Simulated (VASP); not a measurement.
# Ga2SnO (P-6m2) in VASP: notebook

One crystal, Ga2SnO, is run at these levels: PBE; tasks: relaxation of cell and atoms.

Everything below comes from runs of VASP 6.6.1. Logs are shortened: lines on timing, memory, paths and dates and some standing lists are left out, and cuts for length are marked.

**1. Starting point**

Symmetry: P-6m2, No. 187, hexagonal system. The conventional cell has a = 3.152 Å, b = 3.152 Å, c = 8.479 Å, α = 90.00°, β = 90.00°, γ = 120.00°. Ga (site symmetry 3m) has 3 Sn at 2.37 Å and 1 O at 2.72 Å as nearest neighbours. Around Sn (site symmetry -6m2) lie 6 Ga at 2.37 Å. O (site symmetry -6m2) is surrounded by 2 Ga at 2.72 Å.

The cell was built by a generator and needn't be a form met in nature.

**2. Relaxation of cell and atoms, PBE**

INCAR reads:

```
SYSTEM = Ga2SnO
PREC = Normal ; ENCUT = 520
EDIFF = 1E-4 ; ISMEAR = 0
SIGMA = 0.15 ; LREAL = .False.
LASPH = .True. ; NELM = 60
ALGO = Fast ; ISIF = 3
LWAVE = .False. ; LCHARG = .False.
GGA = PE ; IBRION = 2
NSW = 24 ; EDIFFG = -0.08
```

KPOINTS reads:

```
Automatic mesh
0
Gamma
  6 6 2
  0 0 0
```

POSCAR reads:

```
Ga2SnO
1.0
    3.1517378200      0.0000000000      0.0000000000
   -1.5758689100      2.7294850200      0.0000000000
    0.0000000000      0.0000000000      8.4787760000
Ga Sn O
2 1 1
Direct
    0.6666666700      0.3333333300      0.6790285100
    0.6666666700      0.3333333300      0.3209714900
    0.0000000000      0.0000000000      0.5000000000
    0.6666666700      0.3333333300      0.0000000000
```

Potentials or basis: VASP PAW PBE potentials, release 64 (Ga_d, Sn_d, O).

Started as:

```console
$ cat potpaw_PBE.64/Ga_d/POTCAR potpaw_PBE.64/Sn_d/POTCAR potpaw_PBE.64/O/POTCAR > POTCAR
$ mpirun -np 1 vasp_std > vasp.out
```

OUTCAR:

```text
SYSTEM = Ga2SnO
   PREC = Normal
   ENCUT = 520
   EDIFF = 1E-4
   ISMEAR = 0
   LREAL = .False.
   LASPH = .True.
   NELM = 60
   ISIF = 3
   GGA = PE
   IBRION = 2
   NSW = 24
   EDIFFG = -0.08

 ion  position               nearest neighbor table
   1  0.667  0.333  0.679-   3 2.37   3 2.37   3 2.37
   2  0.667  0.333  0.321-   3 2.37   3 2.37   3 2.37
   3  0.000  0.000  0.500-   1 2.37   2 2.37   1 2.37   2 2.37   1 2.37   2 2.37
   4  0.667  0.333  0.000-

  LATTYP: Found a hexagonal cell.
 ALAT       =     3.1517378200
 C/A-ratio  =     2.6901907723

  Lattice vectors:

 A1 = (   3.1517378200,   0.0000000000,   0.0000000000)
 A2 = (  -1.5758689100,   2.7294850200,   0.0000000000)
 A3 = (   0.0000000000,   0.0000000000,   8.4787760000)

Analysis of symmetry for initial positions (statically):
=====================================================================
 Subroutine PRICEL returns:
 Original cell was already a primitive cell.

 Routine SETGRP: Setting up the symmetry group for a
 hexagonal supercell.

 Subroutine GETGRP returns: Found 12 space group operations
 (whereof 12 operations were pure point group operations)
 out of a pool of 24 trial point group operations.

The static configuration has the point symmetry D_3h.

Analysis of symmetry for dynamics (positions and initial velocities):
=====================================================================
 Subroutine PRICEL returns:
 Original cell was already a primitive cell.

 Routine SETGRP: Setting up the symmetry group for a
 hexagonal supercell.

 Subroutine GETGRP returns: Found 12 space group operations
 (whereof 12 operations were pure point group operations)
 out of a pool of 24 trial point group operations.

The dynamic configuration has the point symmetry D_3h.

 Subroutine INISYM returns: Found 12 space group operations
 (whereof 12 operations are pure point group operations),
 and found     1 'primitive' translations

----------------------------------------------------------------------------------------

                                     Primitive cell

  volume of cell :      72.9397

  direct lattice vectors                    reciprocal lattice vectors
     3.151737820  0.000000000  0.000000000     0.317285275  0.183184739  0.000000000
    -1.575868910  2.729485020  0.000000000     0.000000000  0.366369477  0.000000000
     0.000000000  0.000000000  8.478776000     0.000000000  0.000000000  0.117941552

  length of vectors
     3.151737820  3.151737822  8.478776000     0.366369477  0.366369477  0.117941552

  position of ions in fractional coordinates (direct lattice)
     0.666666670  0.333333330  0.679028510
     0.666666670  0.333333330  0.320971490
     0.000000000  0.000000000  0.500000000
     0.666666670  0.333333330  0.000000000

  ion indices of the primitive-cell ions
   primitive index   ion index
                 1           1
                 2           2
                 3           3
                 4           4

----------------------------------------------------------------------------------------

 KPOINTS: Automatic mesh

Automatic generation of k-mesh.
 Grid dimensions read from file:
 generate k-points for:    6    6    2

 Generating k-lattice:

  Cartesian coordinates                     Fractional coordinates (reciprocal lattice)
     0.052880879  0.030530790  0.000000000     0.166666667  0.000000000  0.000000000
     0.000000000  0.061061580  0.000000000     0.000000000  0.166666667  0.000000000
     0.000000000  0.000000000  0.058970776     0.000000000  0.000000000  0.500000000

  Length of vectors
     0.061061580  0.061061580  0.058970776

  Shift w.r.t. Gamma in fractional coordinates (k-lattice)
     0.000000000  0.000000000  0.000000000

 Subroutine IBZKPT returns following result:
 ===========================================

 Found     14 irreducible k-points:

 Following reciprocal coordinates:
            Coordinates               Weight
  0.000000  0.000000  0.000000      1.000000
  0.166667 -0.000000  0.000000      6.000000
  0.333333  0.000000  0.000000      6.000000
  0.500000  0.000000  0.000000      3.000000
  0.166667  0.166667  0.000000      6.000000
  0.333333  0.166667  0.000000     12.000000
  0.333333  0.333333  0.000000      2.000000
  0.000000  0.000000  0.500000      1.000000
  0.166667 -0.000000  0.500000      6.000000
  0.333333  0.000000  0.500000      6.000000
  0.500000  0.000000  0.500000      3.000000
  0.166667  0.166667  0.500000      6.000000
  0.333333  0.166667  0.500000     12.000000
  0.333333  0.333333  0.500000      2.000000
   k-points           NKPTS =     14   k-points in BZ     NKDIM =     14   number of bands    NBANDS=     27
   number of dos      NEDOS =    301   number of ions     NIONS =      4
   total plane-waves  NPLWV =  15552
   dimension x,y,z NGX =    18 NGY =   18 NGZ =   48
   dimension x,y,z NGXF=    36 NGYF=   36 NGZF=   96
   ions per type =               2   1   1
   NGX,Y,Z   is equivalent  to a cutoff of   9.49,  9.49,  9.41 a.u.
   NGXF,Y,Z  is equivalent  to a cutoff of  18.99, 18.99, 18.82 a.u.
 SYSTEM =  Ga2SnO
   PREC   = normal    normal or accurate (medium, high low for compatibility)
   ISTART =      0    job   : 0-new  1-cont  2-samecut
   ICHARG =      2    charge: 1-file 2-atom 10-const
   ISPIN  =      1    spin polarized calculation?
   LNONCOLLINEAR =      F non collinear calculations
   LSORBIT =      F    spin-orbit coupling
   LASPH  =      T    aspherical Exc in radial PAW
   ENCUT  =  520.0 eV  38.22 Ry    6.18 a.u.   5.86  5.86 15.76*2*pi/ulx,y,z
   NELM   =     60;   NELMIN=  2; NELMDL= -5     # of ELM steps
   EDIFF  = 0.1E-03   stopping-criterion for ELM
   LREAL  =      F    real-space projection
   EDIFFG = -.8E-01   stopping-criterion for IOM
   NSW    =     24    number of steps for IOM
   IBRION =      2    ionic relax: 0-MD 1-quasi-New 2-CG
   NFREE  =      1    steps in history (QN), initial steepest desc. (CG)
   ISIF   =      3    stress and relaxation
   ISYM   =      2    0-nonsym 1-usesym 2-fastsym
   POTIM  = 0.5000    time-step for ionic-motion
   TEBEG  =    0.0;   TEEND  =   0.0 temperature during run
   PSTRESS=    0.0 pullay stress
   NELECT =      46.0000    total number of electrons
   NUPDOWN=      -1.0000    fix difference up-down
   EMIN   =  10.00;   EMAX   =-10.00  energy-range for DOS
   EFERMI =   0.00;   METHOD = LEGACY
   ISMEAR =     0;   SIGMA  =   0.15  broadening in eV -4-tet -1-fermi 0-gaus
   EFERMI_NEDOS =   21; number of points for ismear=-14 and -15
   IALGO  =     68    algorithm
   IMIX   =      4    mixing-type and parameters
     AMIX     =   0.40;   BMIX     =  1.00
     AMIX_MAG =   1.60;   BMIX_MAG =  1.00
  volume/ion in A,a.u.               =      18.23       123.06
  Fermi-wavevector in a.u.,A,eV,Ry     =   1.403911  2.653006 26.816607  1.970965
  Thomas-Fermi vector in A             =   2.526525
   LORBIT       =      0    0 simple, 1 ext, 2 COOP (PROOUT), +10 PAW based schemes
   GGA     = PE    functional components
   LHFCALC =     F    Hartree Fock is set to
   AEXX    =    0.0000 exact exchange contribution
   IVDW    =     0    specifies the selected vdW correction
   LEPSILON=     F    determine dielectric tensor
   LRPA    =     F    only Hartree local field effects (RPA)
 conjugate gradient relaxation of ions
 non-spin polarized calculation
 RMM-DIIS sequential band-by-band and
 Gauss-broadening in eV      SIGMA  =   0.15
  energy-cutoff  :      520.00
  volume of cell :       72.94
 maximum number of plane-waves:      1986
   NGX = 11   NGY = 11   NGZ = 31

--------------------------------------- Ionic step        1  -------------------------------------------

 number of electron      45.9999954 magnetization

 Free energy of the ion-electron system (eV)
  ---------------------------------------------------
  ext. energy  EPLUGINS =         0.00000000
  ---------------------------------------------------
  free energy    TOTEN  =        -6.77718778 eV

  energy without entropy =       -6.71343159  energy(sigma->0) =       -6.74530968

------------------------ aborting loop because EDIFF is reached ----------------------------------------

  FORCE on cell =-STRESS in cart. coord.  units (eV):
  Direction    XX          YY          ZZ          XY          YZ          ZX
  --------------------------------------------------------------------------------------
  -------------------------------------------------------------------------------------
  Total       19.8559418     19.8559418     13.2061839      0.0000000     -0.0000000      0.0000000
  in kB      436.1512414    436.1512420    290.0841252      0.0000000     -0.0000000      0.0000000
  external PRESSURE =     387.4622029 kB  Pullay stress =       0.0000000 kB
[... 95 lines left out ...]
  FREE ENERGIE OF THE ION-ELECTRON SYSTEM (eV)
  ---------------------------------------------------
  free  energy   TOTEN  =       -11.6939627825 eV

  energy  without entropy=      -11.6037265752  energy(sigma->0) =      -11.64884468

 E-fermi :   5.9615     XC(G=0): -10.0366

 val. band max:        5.8731214160   @ k =   0.5000   0.0000   0.5000
 cond. band min:       6.1949074443   @ k =   0.0000   0.0000   0.0000
 fundamental gap:      0.3217860283
 Fermi energy:         5.9615020935

 k-point     1 :       0.0000    0.0000    0.0000
  band No.  band energies     occupation
      1     -17.9882      2.00000
      2     -15.2726      2.00000
      3     -15.2726      2.00000
      4     -15.2213      2.00000
      5     -15.2213      2.00000
      6     -15.2087      2.00000
[... 409 lines left out ...]
     26      10.4328      0.00000
     27      13.5573      0.00000

 E-fermi :   4.2161     XC(G=0):  -9.4984

 val. band max:        4.1308256649   @ k =   0.1667   0.1667   0.0000
 cond. band min:       4.3466538327   @ k =   0.5000   0.0000   0.5000
 fundamental gap:      0.2158281678
 Fermi energy:         4.2160742854

 k-point     1 :       0.0000    0.0000    0.0000
  band No.  band energies     occupation
      1     -17.0929      2.00000
      2     -17.0929      2.00000
      3     -17.0294      2.00000
      4     -17.0294      2.00000
      5     -17.0155      2.00000
      6     -15.0530      2.00000
[... 409 lines left out ...]
     26       8.2916      0.00000
     27      10.0109      0.00000

[... ionic steps 4 to 15 ...]

--------------------------------------- Ionic step       16  -------------------------------------------

 number of electron      45.9999968 magnetization

------------------------ aborting loop because EDIFF is reached ----------------------------------------

  FORCE on cell =-STRESS in cart. coord.  units (eV):
  Direction    XX          YY          ZZ          XY          YZ          ZX
  --------------------------------------------------------------------------------------
  -------------------------------------------------------------------------------------
  Total        0.2259489      0.2259489      0.2473822      0.0000000      0.0000000      0.0000000
  in kB        3.9383424      3.9383424      4.3119290      0.0000000      0.0000000      0.0000000
  external PRESSURE =       4.0628713 kB  Pullay stress =       0.0000000 kB
[... 61 lines left out ...]
  energy  without entropy=      -16.0816724617  energy(sigma->0) =      -16.08482182

--------------------------------------- Ionic step       18  -------------------------------------------

 number of electron      45.9999964 magnetization

 Free energy of the ion-electron system (eV)
  ---------------------------------------------------
  ext. energy  EPLUGINS =         0.00000000
  ---------------------------------------------------
  free energy    TOTEN  =       -16.08822024 eV

  energy without entropy =      -16.08191853  energy(sigma->0) =      -16.08506938

 E-fermi :   3.7841     XC(G=0):  -9.2446

 val. band max:        3.6961042905   @ k =   0.1667   0.1667   0.0000
 cond. band min:       3.9368560143   @ k =   0.5000   0.0000   0.5000
 fundamental gap:      0.2407517238
 Fermi energy:         3.7840502916

 k-point     1 :       0.0000    0.0000    0.0000
  band No.  band energies     occupation
      1     -17.5923      2.00000
      2     -17.5923      2.00000
      3     -17.5297      2.00000
      4     -17.5297      2.00000
      5     -17.5166      2.00000
      6     -15.1613      2.00000
[... 440 lines left out ...]
  FREE ENERGIE OF THE ION-ELECTRON SYSTEM (eV)
  ---------------------------------------------------
  free  energy   TOTEN  =       -16.0882202399 eV

  energy  without entropy=      -16.0819185260  energy(sigma->0) =      -16.08506938

 reached required accuracy - stopping structural energy minimisation
```

Wall time 2 min (1 thread of Intel Xeon 6975P-C (Granite Rapids), shared host); peak memory 0.16 GiB.

What came out:

```
Free energy                            : -16.0882 eV
Relaxed volume                         : 23.03 Å³/atom
Relaxed cell                           : a = 3.856 Å, b = 3.856 Å, c = 7.152 Å, α = 90.00°, β = 90.00°, γ = 120.00°
Space group after relaxing (to 0.05 Å) : P-6m2 (No. 187)
Energy gained by relaxing              : 2327.8 meV/atom
Ionic steps                            : 18
Pressure after relaxing                : 0.3 GPa
Largest force after relaxing           : 0.057 eV/Å
Band gap on the k mesh                 : none (metal or under the smearing width)
```

Forces in eV/Å, atoms in the order of the input:
```
Ga   0.000  0.000  0.057
Ga   0.000  0.000 -0.057
Sn   0.000  0.000  0.000
O    0.000  0.000  0.000
```

Stress tensor (GPa, compression positive):
```
0.15 0.00 0.00
0.00 0.15 0.00
0.00 0.00 0.47
```

The path:
| step | energy change (eV) | largest force (eV/Å) | pressure (GPa) | volume (Å³) |
| --- | --- | --- | --- | --- |
| 1 | 0.0000 | 8.5835 | 38.75 | 72.94 |
| 2 | -4.5352 | 1.4461 | -8.86 | 129.91 |
| 3 | -4.9168 | 2.1241 | -4.15 | 107.74 |
| 4 | -4.9260 | 2.0102 | -5.04 | 109.99 |
| 5 | -6.4089 | 2.9207 | -5.98 | 101.95 |
| 6 | -3.5589 | 20.7568 | 48.12 | 76.43 |
| 7 | -6.4864 | 3.2905 | -4.67 | 98.47 |
| 8 | -8.9717 | 2.4872 | -0.61 | 87.65 |
| 9 | -8.9012 | 2.0734 | 11.19 | 82.09 |
| 10 | -9.1709 | 1.3076 | 3.52 | 85.34 |
| 11 | -9.1793 | 0.6382 | 4.57 | 84.57 |
| 12 | -9.0046 | 3.2327 | 4.84 | 91.51 |
| 13 | -9.2362 | 0.4992 | 4.14 | 86.92 |
| 14 | -9.2110 | 0.6492 | -4.31 | 98.21 |
| 15 | -9.3109 | 0.1021 | -0.12 | 92.02 |
| 16 | -9.3110 | 0.1014 | 0.41 | 91.92 |
| 17 | -9.3108 | 0.0520 | -0.43 | 92.29 |
| 18 | -9.3110 | 0.0569 | 0.26 | 92.12 |

Final structure:
```
Ga Sn O
1.0
     3.85648    0.00000    0.00000
    -1.92824    3.33981    0.00000
     0.00000    0.00000    7.15184
Ga Sn O
2 1 1
Direct
  0.66667 0.33333 0.75053
  0.66667 0.33333 0.24947
  0.00000 0.00000 0.50000
  0.66667 0.33333 0.00000
```

Caveat: the k mesh is coarse (spacing up to 0.38 Å⁻¹), so the values aren't converged; the volume moved by over 15 % at a fixed basis, so the end points are rough; the relaxation stopped at a loose force limit of 0.08 eV/Å, so its end isn't a converged minimum.

**3. Relaxation of cell and atoms, PBE**

This run uses another cell than the first one, of 20.56 Å³/atom, 1.127 times its volume.

INCAR is that of step 2.

KPOINTS reads:

```
Automatic mesh
0
Gamma
  4 4 4
  0 0 0
```

POSCAR reads:

```
Ga2SnO
1.0
   -2.6887124600      2.6887124600      2.8433997000
    2.6887124600     -2.6887124600      2.8433997000
    2.6887124600      2.6887124600     -2.8433997000
Ga Sn O
2 1 1
Direct
    0.5000000000      0.0000000000      0.5000000000
    0.0000000000      0.5000000000      0.5000000000
    0.0000000000      0.0000000000      0.0000000000
    0.5000000000      0.5000000000      0.0000000000
```

Potentials or basis: VASP PAW PBE potentials, release 64 (Ga_d, Sn_d, O).

Started as:

```console
$ cat potpaw_PBE.64/Ga_d/POTCAR potpaw_PBE.64/Sn_d/POTCAR potpaw_PBE.64/O/POTCAR > POTCAR
$ mpirun -np 1 vasp_std > vasp.out
```

OUTCAR:

```text
SYSTEM = Ga2SnO
   PREC = Normal
   ENCUT = 520
   EDIFF = 1E-4
   ISMEAR = 0
   LREAL = .False.
   LASPH = .True.
   NELM = 60
   ISIF = 3
   GGA = PE
   IBRION = 2
   NSW = 24
   EDIFFG = -0.08

 ion  position               nearest neighbor table
   1  0.500  0.000  0.500-   3 2.69   3 2.69   2 2.84   2 2.84
   2  0.000  0.500  0.500-   3 2.69   3 2.69   1 2.84   1 2.84
   3  0.000  0.000  0.000-   1 2.69   2 2.69   2 2.69   1 2.69   4 2.84   4 2.84
   4  0.500  0.500  0.000-   3 2.84   3 2.84

  LATTYP: Found a body centered tetragonal cell.
 ALAT       =     5.3774249200
 C/A-ratio  =     1.0575320873

  Lattice vectors:

 A1 = (  -2.6887124600,   2.6887124600,   2.8433997000)
 A2 = (   2.6887124600,  -2.6887124600,   2.8433997000)
 A3 = (   2.6887124600,   2.6887124600,  -2.8433997000)

[... 277 lines left out ...]
  free  energy   TOTEN  =       -15.5009067681 eV

  energy  without entropy=      -15.4693974027  energy(sigma->0) =      -15.48515209

[... ionic steps 4 to 7 ...]

--------------------------------------- Ionic step        8  -------------------------------------------

 number of electron      45.9999960 magnetization

------------------------ aborting loop because EDIFF is reached ----------------------------------------
[... 71 lines left out ...]
--------------------------------------- Ionic step       10  -------------------------------------------

 number of electron      45.9999956 magnetization

 Free energy of the ion-electron system (eV)
  ---------------------------------------------------
  ext. energy  EPLUGINS =         0.00000000
  ---------------------------------------------------
  free energy    TOTEN  =       -15.55283152 eV

  energy without entropy =      -15.52092914  energy(sigma->0) =      -15.53688033

 E-fermi :   5.8103     XC(G=0): -10.7253

 val. band max:        5.7138344454   @ k =   0.2500   0.2500   0.2500
 cond. band min:       5.8216480650   @ k =   0.5000   0.5000   0.2500
 fundamental gap:      0.1078136196
 Fermi energy:         5.8103478771

 k-point     1 :       0.0000    0.0000    0.0000
  band No.  band energies     occupation
      1     -15.5873      2.00000
      2     -15.5588      2.00000
      3     -15.5180      2.00000
      4     -15.5075      2.00000
      5     -15.5075      2.00000
      6     -10.9994      2.00000
[... 410 lines left out ...]
  FREE ENERGIE OF THE ION-ELECTRON SYSTEM (eV)
  ---------------------------------------------------
  free  energy   TOTEN  =       -15.5528315189 eV

  energy  without entropy=      -15.5209291365  energy(sigma->0) =      -15.53688033

 reached required accuracy - stopping structural energy minimisation
```

It took 58 s on 1 thread of Intel Xeon 6975P-C (Granite Rapids), shared host; peak memory 0.18 GiB.

Results:

```yaml
Free_energy: -15.5528 eV
Relaxed_volume: 18.04 Å³/atom
Relaxed_cell: a = 4.552 Å, b = 4.552 Å, c = 4.552 Å, α = 107.01°, β = 107.01°, γ = 114.51°
Space_group_after_relaxing_to_0.05_Å: I4/mmm (No. 139)
Energy_gained_by_relaxing: 162.8 meV/atom
Ionic_steps: 10
Pressure_after_relaxing: 0.0 GPa
Band_gap_on_the_k_mesh: none (metal or under the smearing width)
```

Stress tensor (GPa, compression positive):
```
 0.13  0.00  0.00
 0.00  0.13  0.00
 0.00  0.00 -0.19
```

The path:
```tsv
step	energy change (eV)	largest force (eV/Å)	pressure (GPa)	volume (Å³)
1	0.0000	0.0000	-6.02	82.22
2	-0.5215	0.0000	-1.59	73.22
3	-0.5991	0.0000	1.95	69.78
4	-0.6001	0.0000	2.76	69.32
5	-0.6461	0.0000	1.14	71.02
6	-0.6462	0.0000	1.33	70.94
7	-0.6502	0.0000	-0.49	72.51
8	-0.6511	0.0000	0.96	72.04
9	-0.6508	0.0000	-0.71	72.31
10	-0.6510	0.0000	0.02	72.17
```

Final structure:
```xyz
4
Lattice="-2.7071 2.7071 2.4621 2.7071 -2.7071 2.4621 2.7071 2.7071 -2.4621" Properties=species:S:1:pos:R:3 pbc="T T T"
Ga    0.0000    2.7071    0.0000
Ga    2.7071    0.0000    0.0000
Sn   -2.7071    2.7071    2.4621
O     0.0000    0.0000    2.4621
```

Caveat: the k mesh is coarse (spacing up to 0.41 Å⁻¹), so the values aren't converged; the relaxation stopped at a loose force limit of 0.08 eV/Å, so its end isn't a converged minimum.
